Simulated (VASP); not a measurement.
Calculation: PBE GGA with spin-orbit coupling, VASP's PBE PAW potentials (set 64) (plane waves; VASP).

VASP input:

**KPOINTS**
```
Regular mesh
0
gamma
3 3 3
```

**POSCAR**
```
FeGe
1
    4.7219410000     0.0000000000     0.0000000000
    0.0000000000     4.7219410000     0.0000000000
    0.0000000000     0.0000000000     4.7219410000
Fe Ge
4 4
Direct
  0.1347600000   0.1347600000   0.1347600000
  0.3652400000   0.8652400000   0.6347600000
  0.6347600000   0.3652400000   0.8652400000
  0.8652400000   0.6347600000   0.3652400000
  0.8449700000   0.8449700000   0.8449700000
  0.6550300000   0.1550300000   0.3449700000
  0.3449700000   0.6550300000   0.1550300000
  0.1550300000   0.3449700000   0.6550300000
```

INCAR:
```
ALGO = Normal
EDIFF = 1E-6
ENCUT = 300
GGA = PE
GGA_COMPAT = .FALSE.
ISIF = 2
ISMEAR = -1
LASPH = .TRUE.
LCHARG = .FALSE.
LMAXMIX = 4
LNONCOLLINEAR = .TRUE.
LORBIT = 11
LREAL = .FALSE.
LSORBIT = .TRUE.
LWAVE = .FALSE.
NELM = 100
PREC = Accurate
SIGMA = 0.1
SYSTEM = FeGe
```

POTCAR, in this order: Fe Ge_d (PBE.64 set). Program: vasp_ncl. The INCAR's line for the spin-polarised start is left out here.

Output of the run:

**OSZICAR**
```
       N       E                     dE             d eps       ncg     rms          rms(c)
DAV:   1     0.889244523551E+03    0.88924E+03   -0.22069E+04  4032   0.280E+03
DAV:   2     0.151936600599E+03   -0.73731E+03   -0.69493E+03  3600   0.712E+02
DAV:   3    -0.365214486965E+02   -0.18846E+03   -0.17018E+03  3616   0.223E+02
DAV:   4    -0.549251547178E+02   -0.18404E+02   -0.17679E+02  4032   0.806E+01
DAV:   5    -0.554648246402E+02   -0.53967E+00   -0.53407E+00  4088   0.153E+01    0.268E+01
DAV:   6    -0.615277342967E+02   -0.60629E+01   -0.55975E+01  4152   0.684E+01    0.318E+01
DAV:   7    -0.518044474970E+02    0.97233E+01   -0.27770E+01  3976   0.520E+01    0.634E+00
DAV:   8    -0.520424743991E+02   -0.23803E+00   -0.27526E+00  4112   0.671E+00    0.345E+00
DAV:   9    -0.519880349350E+02    0.54439E-01   -0.34669E-01  4296   0.363E+00    0.133E+00
DAV:  10    -0.520263032580E+02   -0.38268E-01   -0.15200E-01  4800   0.415E+00    0.351E+00
DAV:  11    -0.519731613369E+02    0.53142E-01   -0.70087E-02  4240   0.370E+00    0.569E-01
DAV:  12    -0.519779814393E+02   -0.48201E-02   -0.52149E-02  4056   0.102E+00    0.291E-01
DAV:  13    -0.519790939974E+02   -0.11126E-02   -0.80840E-02  3696   0.103E+00    0.207E-01
DAV:  14    -0.519795626646E+02   -0.46867E-03   -0.88419E-02  3672   0.102E+00    0.175E-01
DAV:  15    -0.519796144593E+02   -0.51795E-04   -0.63820E-02  3632   0.876E-01    0.153E-01
DAV:  16    -0.519790768848E+02    0.53757E-03   -0.68318E-02  3616   0.907E-01    0.125E-01
DAV:  17    -0.519788853515E+02    0.19153E-03   -0.58537E-02  3600   0.838E-01    0.115E-01
DAV:  18    -0.519784824859E+02    0.40287E-03   -0.44655E-02  3600   0.734E-01    0.986E-02
DAV:  19    -0.519779025064E+02    0.57998E-03   -0.41130E-02  3600   0.688E-01    0.816E-02
DAV:  20    -0.519776923563E+02    0.21015E-03   -0.33203E-02  3600   0.639E-01    0.727E-02
DAV:  21    -0.519778148818E+02   -0.12253E-03   -0.28182E-02  3600   0.588E-01    0.779E-02
DAV:  22    -0.519774337771E+02    0.38110E-03   -0.23111E-02  3600   0.527E-01    0.656E-02
DAV:  23    -0.519773196125E+02    0.11416E-03   -0.19737E-02  3600   0.492E-01    0.608E-02
DAV:  24    -0.519771788750E+02    0.14074E-03   -0.18719E-02  3600   0.485E-01    0.539E-02
DAV:  25    -0.519770148118E+02    0.16406E-03   -0.13141E-02  3600   0.412E-01    0.477E-02
DAV:  26    -0.519768968327E+02    0.11798E-03   -0.10635E-02  3600   0.368E-01    0.441E-02
DAV:  27    -0.519766275224E+02    0.26931E-03   -0.78142E-03  3600   0.312E-01    0.347E-02
DAV:  28    -0.519764586769E+02    0.16885E-03   -0.42443E-03  3616   0.240E-01    0.223E-02
DAV:  29    -0.519764134998E+02    0.45177E-04   -0.23939E-03  3640   0.181E-01    0.189E-02
DAV:  30    -0.519763913698E+02    0.22130E-04   -0.18649E-03  3616   0.154E-01    0.166E-02
DAV:  31    -0.519763791766E+02    0.12193E-04   -0.16196E-03  3616   0.143E-01    0.154E-02
DAV:  32    -0.519763571829E+02    0.21994E-04   -0.11030E-03  3608   0.119E-01    0.123E-02
DAV:  33    -0.519763496503E+02    0.75326E-05   -0.93548E-04  3616   0.114E-01    0.115E-02
DAV:  34    -0.519763286208E+02    0.21029E-04   -0.57570E-04  3608   0.859E-02    0.791E-03
DAV:  35    -0.519763185446E+02    0.10076E-04   -0.25883E-04  3600   0.593E-02    0.551E-03
DAV:  36    -0.519763163784E+02    0.21662E-05   -0.17815E-04  3616   0.495E-02    0.505E-03
DAV:  37    -0.519763148201E+02    0.15584E-05   -0.12752E-04  3568   0.404E-02    0.452E-03
DAV:  38    -0.519763149079E+02   -0.87797E-07   -0.12749E-04  3616   0.418E-02    0.460E-03
DAV:  39    -0.519763127492E+02    0.21587E-05   -0.83426E-05  3024   0.333E-02    0.351E-03
DAV:  40    -0.519763114335E+02    0.13157E-05   -0.62084E-05  3016   0.288E-02    0.297E-03
DAV:  41    -0.519763112421E+02    0.19132E-06   -0.50229E-05  3000   0.258E-02    0.287E-03
DAV:  42    -0.519763109040E+02    0.33811E-06   -0.39584E-05  3000   0.231E-02    0.274E-03
DAV:  43    -0.519763100810E+02    0.82306E-06   -0.24525E-05  3000   0.180E-02    0.203E-03
DAV:  44    -0.519763097124E+02    0.36854E-06   -0.20713E-05  3000   0.165E-02    0.181E-03
DAV:  45    -0.519763099406E+02   -0.22814E-06   -0.22928E-05  3000   0.172E-02    0.217E-03
DAV:  46    -0.519763094010E+02    0.53956E-06   -0.11118E-05  3016   0.124E-02    0.158E-03
DAV:  47    -0.519763093416E+02    0.59421E-07   -0.76024E-06  3040   0.992E-03
   1 F= -.51976309E+02 E0= -.51862761E+02  d E =-.227097E+00  mag=     0.0000    -0.0000     4.5450
```

File OUTCAR:
```
------------------------ aborting loop because EDIFF is reached ----------------------------------------
  FORCE on cell =-STRESS in cart. coord.  units (eV):
  Direction    XX          YY          ZZ          XY          YZ          ZX
  --------------------------------------------------------------------------------------
  Total       -4.2321218     -4.2314572     -4.2325566     -0.0001787      0.0000000      0.0000000
  in kB      -64.4031447    -64.3930312    -64.4097606     -0.0027198      0.0000000      0.0000000
  external PRESSURE =     -64.4019788 kB  Pullay stress =       0.0000000 kB
  volume of cell :      105.28
      direct lattice vectors                 reciprocal lattice vectors
     4.721941000  0.000000000  0.000000000     0.211777318  0.000000000  0.000000000
     0.000000000  4.721941000  0.000000000     0.000000000  0.211777318  0.000000000
     0.000000000  0.000000000  4.721941000     0.000000000  0.000000000  0.211777318
 POSITION                                       TOTAL-FORCE (eV/Angst)
 -----------------------------------------------------------------------------------
      0.63633      0.63633      0.63633        -0.029181     -0.028840     -0.028809
      1.72464      4.08561      2.99730         0.029181      0.028840     -0.028809
      2.99730      1.72464      4.08561        -0.029189      0.029098      0.029025
      4.08561      2.99730      1.72464         0.029189     -0.029098      0.029025
      3.98990      3.98990      3.98990        -0.193125     -0.192895     -0.193413
      3.09301      0.73204      1.62893         0.193125      0.192895     -0.193413
      1.62893      3.09301      0.73204        -0.193123      0.192932      0.193197
      0.73204      1.62893      3.09301         0.193123     -0.192932      0.193197
 -----------------------------------------------------------------------------------
    total drift:                               -0.000000     -0.000000      0.000812
  FREE ENERGIE OF THE ION-ELECTRON SYSTEM (eV)
  ---------------------------------------------------
  free  energy   TOTEN  =       -51.9763093416 eV

  energy  without entropy=      -51.7492124819  energy(sigma->0) =      -51.86276091

 total charge

# of ion       s       p       d       tot
------------------------------------------
    1        0.368   0.470   6.419   7.257
    2        0.368   0.470   6.419   7.257
    3        0.368   0.470   6.419   7.257
    4        0.368   0.470   6.419   7.257
    5        1.119   1.208  10.106  12.433
    6        1.119   1.208  10.106  12.433
    7        1.119   1.208  10.106  12.433
    8        1.119   1.208  10.106  12.433
--------------------------------------------------
tot          5.949   6.713  66.100  78.762

 magnetization (x)

# of ion       s       p       d       tot
------------------------------------------
    1        0.000  -0.000   0.005   0.005
    2       -0.000   0.000  -0.005  -0.005
    3       -0.000   0.000  -0.005  -0.005
    4        0.000  -0.000   0.005   0.005
    5       -0.000  -0.000  -0.000  -0.000
    6        0.000   0.000   0.000   0.000
    7        0.000   0.000   0.000   0.000
    8       -0.000  -0.000  -0.000  -0.000
--------------------------------------------------
tot          0.000   0.000   0.000   0.000

 magnetization (y)

# of ion       s       p       d       tot
------------------------------------------
    1       -0.000  -0.000  -0.004  -0.004
    2        0.000   0.000   0.004   0.004
    3       -0.000   0.000  -0.004  -0.004
    4        0.000  -0.000   0.004   0.004
    5        0.000   0.000   0.000   0.000
    6       -0.000  -0.000  -0.000  -0.000
    7        0.000   0.000   0.000   0.000
    8       -0.000  -0.000  -0.000  -0.000
--------------------------------------------------
tot          0.000   0.000   0.000   0.000

 magnetization (z)

# of ion       s       p       d       tot
------------------------------------------
    1       -0.000  -0.009   1.281   1.273
    2       -0.000  -0.009   1.281   1.273
    3       -0.000  -0.009   1.281   1.272
    4       -0.000  -0.009   1.281   1.272
    5       -0.011  -0.073  -0.007  -0.090
    6       -0.011  -0.073  -0.007  -0.090
    7       -0.011  -0.073  -0.007  -0.090
    8       -0.011  -0.073  -0.007  -0.090
--------------------------------------------------
tot         -0.043  -0.325   5.097   4.729

 Ion:    1  E_soc:     -0.0122277

 Ion:    2  E_soc:     -0.0122277

 Ion:    3  E_soc:     -0.0122280

 Ion:    4  E_soc:     -0.0122280

 Ion:    5  E_soc:     -0.0175740

 Ion:    6  E_soc:     -0.0175740

 Ion:    7  E_soc:     -0.0175739

 Ion:    8  E_soc:     -0.0175739
```
(Selected blocks of OUTCAR.)

**OUTCAR**
```
 val. band max:        7.8013357925   @ k =  -0.3333  -0.3333  -0.3333

 cond. band min:       7.8389221239   @ k =   0.0000   0.0000   0.3333


 Fermi energy:         7.8299390197

 k-point     1 :       0.0000    0.0000    0.0000
  band No.  band energies     occupation
      1     -17.1935      1.00000
      2     -17.1931      1.00000
      3     -17.1896      1.00000
      4     -17.1890      1.00000
      5     -17.1763      1.00000
      6     -17.1755      1.00000
      7     -17.1738      1.00000
      8     -17.1727      1.00000
      9     -17.1555      1.00000
     10     -17.1525      1.00000
     11     -17.1459      1.00000
     12     -17.1454      1.00000
     13     -17.1442      1.00000
     14     -17.1434      1.00000
     15     -17.1368      1.00000
     16     -17.1346      1.00000
     17     -16.6380      1.00000
     18     -16.6348      1.00000
     19     -16.6117      1.00000
     20     -16.6089      1.00000
     21     -16.6055      1.00000
     22     -16.6036      1.00000
     23     -16.6023      1.00000
     24     -16.6003      1.00000
     25     -16.5835      1.00000
     26     -16.5831      1.00000
     27     -16.5829      1.00000
     28     -16.5813      1.00000
     29     -16.5811      1.00000
     30     -16.5799      1.00000
     31     -16.5543      1.00000
     32     -16.5540      1.00000
     33     -16.5516      1.00000
     34     -16.5512      1.00000
     35     -16.5490      1.00000
     36     -16.5470      1.00000
     37     -16.5446      1.00000
     38     -16.5445      1.00000
     39     -16.5424      1.00000
     40     -16.5417      1.00000
     41      -5.3559      1.00000
     42      -5.2786      1.00000
     43      -0.5629      1.00000
     44      -0.5619      1.00000
     45      -0.5603      1.00000
     46      -0.5326      1.00000
     47      -0.5313      1.00000
     48      -0.5306      1.00000
     49       2.9969      1.00000
     50       3.0027      1.00000
     51       3.0089      1.00000
...
```

At this cut-off the stress carries a Pulay error, which pulls relaxed volumes low. The run starts ferromagnetic, with 4 μB along z on each Fe. The result is a metal: the printed band edges are only the levels nearest the Fermi energy on this mesh, not the edges of a gap.

The structure comes from a computed database's FeGe entry, with its cell scaled, which also changes the stress; how it stands against other phases isn't given here. The cell was not relaxed at this level. The k-mesh is coarse (spacing up to 0.44 per Å, 2π included), so the numbers may not be converged in it. The run is one of a series of settings (GGA_COMPAT = .FALSE., ISPIN removed, LNONCOLLINEAR = .TRUE., LSORBIT = .TRUE., another spin-polarised start, program vasp_ncl against the base run), some of them coarse on purpose.
